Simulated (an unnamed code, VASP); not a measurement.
# NiO2: VASP beside the unnamed code, part 2 of 3

One calculation is typed for both programs; each brings its own data sets. How far apart do they land? The cell is taken from a series of runs on this material, whose earlier steps may have relaxed, scaled, displaced or heated it; both programs get it as it stands.

VASP 6.6.1 and the unnamed code.

So far: The starting structure; the unnamed code: zone-centre phonons, PBEsol.

### Step 3. VASP: zone-centre phonons, PBEsol

Level of this step: PBEsol, no spin polarisation; plane waves and PAW (Ni, O) (VASP).

The same cell, functional and mesh now go to VASP, with its own data sets.

Lines of VASP's logs that name or quote its potential files are left out.

Contents of INCAR:

```
SYSTEM = NiO2
PREC = Accurate
ENCUT = 600
EDIFF = 1E-08
NELM = 120
ISMEAR = 0
SIGMA = 0.01
LREAL = .FALSE.
ALGO = Normal
GGA = PS
NBANDS = 17
LASPH = .TRUE.
LORBIT = 11
LWAVE = .FALSE.
LCHARG = .FALSE.
ISIF = 2
IBRION = 8
LEPSILON = .TRUE.
GGA_COMPAT = .FALSE.
EFERMI = MIDGAP
NELMDL = -8
KPAR = 2
```

Contents of POSCAR:

```
NiO2
1.0
    2.7833739096      0.0000000000      0.0000000000
   -1.3916869548      2.4104725140      0.0000000000
    0.0000000000      0.0000000000     28.3080000000
Ni O
1 2
Direct
    0.0000000000      0.0000000000      0.3532570298
    0.3333333333      0.6666666667      0.3862288870
    0.6666666667      0.3333333333      0.3202851726
```

Contents of KPOINTS:

```
Automatic mesh
0
Gamma
12 12 1
0 0 0
```

Potentials, in the order of the species: Ni and O (PBE family, release 64).

Launch:

```sh
> mpirun -np 2 vasp_std
```

The program printed:

```text
[banner, memory and clock lines left out]
running    2 mpi-ranks, on    1 nodes
 distrk:  each k-point on    1 cores,    2 groups
 distr:  one band on    1 cores,    1 groups

 POSCAR found type information on POSCAR NiO
 POSCAR found :  2 types and       3 ions
|                                                                             |
|               ----> ADVICE to this user running VASP <----                  |
|                                                                             |
|     You enforced a specific xc type in the INCAR file but a different       |
|     [... a line on the potential file left out ...]
|     I HOPE YOU KNOW WHAT YOU ARE DOING!                                     |
|                                                                             |

 LDA part: xc-table for (Slater+PW92), standard interpolation
 POSCAR, INCAR and KPOINTS ok, starting setup
 FFT: planning ... GRIDC
 FFT: planning ... GRID_SOFT
 FFT: planning ... GRID
 WAVECAR not read
 entering main loop
       N       E                     dE             d eps       ncg     rms          rms(c)
DAV:   1     0.210806206270E+03    0.21081E+03   -0.92182E+03   662   0.113E+03
DAV:   2     0.809120501039E+01   -0.20272E+03   -0.18828E+03   925   0.261E+02
DAV:   3    -0.255714777451E+02   -0.33663E+02   -0.33189E+02   750   0.128E+02
DAV:   4    -0.264319720843E+02   -0.86049E+00   -0.85938E+00   845   0.256E+01
DAV:   5    -0.264486352010E+02   -0.16663E-01   -0.16653E-01   832   0.301E+00
DAV:   6    -0.264491390992E+02   -0.50390E-03   -0.50388E-03   867   0.495E-01
DAV:   7    -0.264491631848E+02   -0.24086E-04   -0.24086E-04   928   0.923E-02
DAV:   8    -0.264491633566E+02   -0.17179E-06   -0.17172E-06   879   0.736E-03    0.281E+01
DAV:   9    -0.320244769300E+02   -0.55753E+01   -0.71383E+01   817   0.182E+02    0.460E+01
DAV:  10    -0.210988013213E+02    0.10926E+02   -0.13495E+01   827   0.811E+01    0.178E+01
DAV:  11    -0.190035214647E+02    0.20953E+01   -0.12699E+01   943   0.901E+01    0.771E+00
DAV:  12    -0.191148398454E+02   -0.11132E+00   -0.31178E+00   969   0.493E+01    0.558E+00
DAV:  13    -0.187833343988E+02    0.33151E+00   -0.81043E-01   830   0.231E+01    0.148E+00
DAV:  14    -0.187694249150E+02    0.13909E-01   -0.96700E-02  1008   0.383E+00    0.903E-01
[...]
DAV:  26    -0.187614565787E+02   -0.17881E-05   -0.34263E-08   718   0.150E-03    0.414E-04
DAV:  27    -0.187614568606E+02   -0.28186E-06   -0.60519E-09   727   0.137E-03    0.827E-04
DAV:  28    -0.187614573776E+02   -0.51705E-06   -0.16689E-08   645   0.121E-03    0.268E-04
DAV:  29    -0.187614574781E+02   -0.10049E-06   -0.13649E-09   638   0.446E-04    0.140E-04
DAV:  30    -0.187614575837E+02   -0.10564E-06   -0.30583E-09   596   0.716E-04    0.168E-04
DAV:  31    -0.187614576279E+02   -0.44205E-07   -0.10115E-09   556   0.563E-04    0.550E-05
DAV:  32    -0.187614576457E+02   -0.17785E-07   -0.19473E-10   594   0.135E-04    0.406E-05
DAV:  33    -0.187614576550E+02   -0.92982E-08   -0.22350E-11   574   0.117E-04
   1 F= -.18761458E+02 E0= -.18761458E+02  d E =0.000000E+00
 Linear response reoptimize wavefunctions to high precision
DAV:   1    -0.187614576593E+02   -0.43306E-08    0.21784E-11   594   0.433E-05
DAV:   2    -0.187614576594E+02   -0.18190E-11    0.48673E-11   692   0.147E-05
 Linear response G [H, r] |phi>, progress :
  Direction:   1
       N       E                     dE             d eps       ncg     rms
RMM:   1    -0.758454965615E+02   -0.75845E+02    0.80529E+01  1529   0.130E+02
RMM:   2    -0.671202213276E+02    0.87253E+01   -0.41969E+00  1011   0.468E+01
RMM:   3    -0.687033621568E+02   -0.15831E+01   -0.31739E+00  1170   0.116E+01
RMM:   4    -0.687855015624E+02   -0.82139E-01   -0.21296E-01  1199   0.241E+00
RMM:   5    -0.687937516598E+02   -0.82501E-02   -0.16309E-02  1215   0.653E-01
[...]
change of polarisation eV/A/(eV/A) component  2 :     0.029     2.372     0.000
 dielectric tensor                  component  2 :     0.027     3.260     0.000
 Linear response to external field, progress :
  Direction:   3
       N       E                     dE             d eps       ncg     rms          rms(c)
RMM:   1    -0.404013059944E+00   -0.40401E+00   -0.15518E+00  1262   0.113E+01
RMM:   2    -0.469545228690E+00   -0.65532E-01    0.17073E-01  1040   0.415E+00    0.430E+00
RMM:   3    -0.136336826542E+01   -0.89382E+00   -0.30367E+00  1194   0.107E+01    0.965E+00
RMM:   4    -0.705625091010E-01    0.12928E+01   -0.93594E-01   945   0.665E+00    0.134E+00
RMM:   5    -0.768752384278E-01   -0.63127E-02   -0.36623E-01  1112   0.379E+00    0.308E-01
RMM:   6    -0.689627949407E-01    0.79124E-02   -0.14749E-02  1132   0.918E-01    0.148E-01
RMM:   7    -0.672532059666E-01    0.17096E-02   -0.22990E-03  1188   0.288E-01    0.499E-02
RMM:   8    -0.669521672652E-01    0.30104E-03   -0.25047E-03  1101   0.180E-01    0.875E-02
RMM:   9    -0.666284186078E-01    0.32375E-03   -0.30937E-04  1024   0.108E-01    0.608E-02
RMM:  10    -0.663287760155E-01    0.29964E-03   -0.12043E-03  1197   0.182E-01    0.285E-02
RMM:  11    -0.662336581661E-01    0.95118E-04   -0.86477E-05  1194   0.390E-02    0.229E-02
RMM:  12    -0.661974148345E-01    0.36243E-04   -0.16020E-04  1201   0.563E-02    0.114E-02
[...]
RMM:   9    -0.170768876020E+00    0.15630E-05   -0.39120E-08  2673   0.837E-04    0.163E-04
RMM:  10    -0.170767854787E+00    0.10212E-05    0.99446E-09  2623   0.399E-04    0.705E-05
RMM:  11    -0.170767858970E+00   -0.41831E-08   -0.33956E-09  2673   0.209E-04    0.168E-05
 first order change of Fermi-energy  -0.20522E-03
 force on displaced ion       1 direction 1 : -26.004   0.000   0.000
 Born effective charge ion    1 direction 1 :   3.668   0.000   0.000
 Linear response progress:
  Degree of freedom:   2/  4
       N       E                     dE             d eps       ncg     rms          rms(c)
RMM:   1    -0.217642527198E+00   -0.21764E+00   -0.40602E-02  1315   0.423E+00
RMM:   2    -0.200779680955E+00    0.16863E-01   -0.56559E-03  1037   0.155E+00    0.387E-01
RMM:   3    -0.200364502026E+00    0.41518E-03   -0.21552E-03  1014   0.462E-01    0.234E-01
RMM:   4    -0.201014109360E+00   -0.64961E-03   -0.20639E-03  1176   0.304E-01    0.281E-01
RMM:   5    -0.200153127241E+00    0.86098E-03   -0.15192E-03  1191   0.290E-01    0.444E-02
RMM:   6    -0.200203742912E+00   -0.50616E-04   -0.53729E-05  1167   0.582E-02    0.185E-02
RMM:   7    -0.200242512891E+00   -0.38770E-04   -0.97760E-06  1196   0.259E-02    0.181E-03
RMM:   8    -0.200237322420E+00    0.51905E-05   -0.25076E-08  1144   0.444E-03    0.163E-03
RMM:   9    -0.200235545005E+00    0.17774E-05   -0.28279E-07  1049   0.273E-03    0.135E-03
RMM:  10    -0.200230616418E+00    0.49286E-05   -0.61303E-07  1194   0.399E-03    0.677E-04
RMM:  11    -0.200233551389E+00   -0.29350E-05   -0.20133E-09  1196   0.983E-04    0.369E-04
RMM:  12    -0.200236422887E+00   -0.28715E-05   -0.17283E-07  1184   0.143E-03    0.133E-04
RMM:  13    -0.200236399191E+00    0.23696E-07   -0.89362E-08  1200   0.692E-04    0.751E-05
RMM:  14    -0.200236605415E+00   -0.20622E-06   -0.38439E-08  1201   0.474E-04    0.580E-05
RMM:  15    -0.200236540062E+00    0.65353E-07   -0.17462E-07  1206   0.304E-04    0.221E-05
RMM:  16    -0.200236415323E+00    0.12474E-06   -0.28733E-08  1211   0.272E-04    0.147E-05
RMM:  17    -0.200236428056E+00   -0.12734E-07   -0.12911E-07  1215   0.184E-04    0.737E-06
RMM:  18    -0.200236468091E+00   -0.40035E-07   -0.29527E-08  1218   0.171E-04    0.431E-06
RMM:  19    -0.200236474030E+00   -0.59383E-08   -0.46481E-09  1222   0.144E-04    0.138E-06
 first order change of Fermi-energy   0.73828E-03
 force on displaced ion       1 direction 3 :  -0.000  -0.000 -32.992
 Born effective charge ion    1 direction 3 :   0.000   0.000   0.205
 Linear response progress:
  Degree of freedom:   3/  4
       N       E                     dE             d eps       ncg     rms          rms(c)
RMM:   1    -0.351354253949E+00   -0.35135E+00    0.40307E-01  5601   0.487E+00
RMM:   2    -0.345277684025E+00    0.60766E-02   -0.98201E-03  3430   0.132E+00    0.215E-01
RMM:   3    -0.346785238751E+00   -0.15076E-02   -0.30610E-03  3912   0.318E-01    0.121E-01
RMM:   4    -0.347977017170E+00   -0.11918E-02   -0.26669E-04  3568   0.113E-01    0.200E-02
RMM:   5    -0.348001880515E+00   -0.24863E-04   -0.25862E-05  4209   0.334E-02    0.702E-03
RMM:   6    -0.347936893715E+00    0.64987E-04   -0.28104E-06  4441   0.126E-02    0.422E-03
RMM:   7    -0.347935101197E+00    0.17925E-05   -0.65179E-07  4281   0.697E-03    0.205E-03
RMM:   8    -0.347943960921E+00   -0.88597E-05   -0.12661E-07  4511   0.292E-03    0.876E-04
RMM:   9    -0.347943712886E+00    0.24803E-06   -0.79603E-08  4561   0.163E-03    0.741E-04
RMM:  10    -0.347942847472E+00    0.86541E-06   -0.25150E-08  4610   0.876E-04    0.663E-05
RMM:  11    -0.347943030917E+00   -0.18345E-06   -0.12551E-08  4649   0.309E-04    0.272E-05
RMM:  12    -0.347943051308E+00   -0.20390E-07   -0.59347E-08  4699   0.198E-04    0.121E-05
RMM:  13    -0.347943042631E+00    0.86770E-08   -0.60898E-08  4736   0.163E-04    0.476E-06
 first order change of Fermi-energy   0.25017E-03
 force on displaced ion       2 direction 1 : -13.850  -0.000   0.000
 Born effective charge ion    2 direction 1 :  -1.834  -0.000   0.000
 Linear response progress:
  Degree of freedom:   4/  4
       N       E                     dE             d eps       ncg     rms          rms(c)
RMM:   1    -0.419858296934E+00   -0.41986E+00    0.34343E-01  1368   0.498E+00
RMM:   2    -0.408609490355E+00    0.11249E-01   -0.11683E-02   984   0.115E+00    0.393E-01
RMM:   3    -0.410574406057E+00   -0.19649E-02   -0.70056E-03  1149   0.595E-01    0.376E-01
RMM:   4    -0.409181401541E+00    0.13930E-02   -0.27090E-03  1070   0.520E-01    0.211E-01
RMM:   5    -0.409642184311E+00   -0.46078E-03   -0.45939E-04  1017   0.243E-01    0.760E-02
RMM:   6    -0.409589069057E+00    0.53115E-04   -0.16644E-04  1073   0.133E-01    0.428E-02
RMM:   7    -0.409588360810E+00    0.70825E-06   -0.28396E-05  1010   0.596E-02    0.709E-03
RMM:   8    -0.409514386130E+00    0.73975E-04   -0.71682E-06  1189   0.161E-02    0.251E-03
RMM:   9    -0.409488216045E+00    0.26170E-04   -0.37293E-07  1191   0.479E-03    0.108E-03
RMM:  10    -0.409475930996E+00    0.12285E-04   -0.12301E-07  1160   0.207E-03    0.585E-04
RMM:  11    -0.409467817699E+00    0.81133E-05   -0.72430E-08  1170   0.132E-03    0.249E-04
RMM:  12    -0.409460053826E+00    0.77639E-05   -0.24818E-07  1130   0.177E-03    0.266E-04
RMM:  13    -0.409455712936E+00    0.43409E-05   -0.21581E-08  1146   0.642E-04    0.831E-05
RMM:  14    -0.409453284058E+00    0.24289E-05   -0.25790E-08  1196   0.489E-04    0.421E-05
RMM:  15    -0.409452628083E+00    0.65598E-06   -0.19169E-08  1204   0.354E-04    0.318E-05
RMM:  16    -0.409452108849E+00    0.51923E-06   -0.17527E-08  1215   0.321E-04    0.185E-05
RMM:  17    -0.409451690924E+00    0.41792E-06   -0.19426E-08  1220   0.265E-04    0.765E-06
RMM:  18    -0.409451581674E+00    0.10925E-06   -0.35875E-09  1226   0.213E-04    0.561E-06
RMM:  19    -0.409451516516E+00    0.65158E-07   -0.12687E-08  1230   0.214E-04    0.221E-06
RMM:  20    -0.409451486855E+00    0.29661E-07   -0.16034E-09  1223   0.180E-04    0.124E-06
RMM:  21    -0.409451467954E+00    0.18900E-07   -0.73341E-09  1200   0.179E-04    0.821E-07
RMM:  22    -0.409451464410E+00    0.35441E-08    0.17744E-09  1199   0.172E-04    0.319E-07
 first order change of Fermi-energy  -0.17330E+01
 force on displaced ion       2 direction 3 :  -0.000   0.000 -17.833
 Born effective charge ion    2 direction 3 :   0.000   0.000  -0.103
 Born effective charges drift removed
 Linear response finished
```

(Part 2 of 3 ends here.)

[Lines on the potential files, build, host, timing and source positions are cut from VASP's logs without a mark.]

[Logs are printed without paths, hosts, clocks, repeated set-up lines and the standing remarks that a program may print on its own settings, such as how far it seeks lower states.]

[Hosts, paths, dates, database ids (printed as entryN), source tags and the programs' standing remarks are cut or masked in the printed files.]

[VASP runs that did not converge can be left out without a line of their own.]
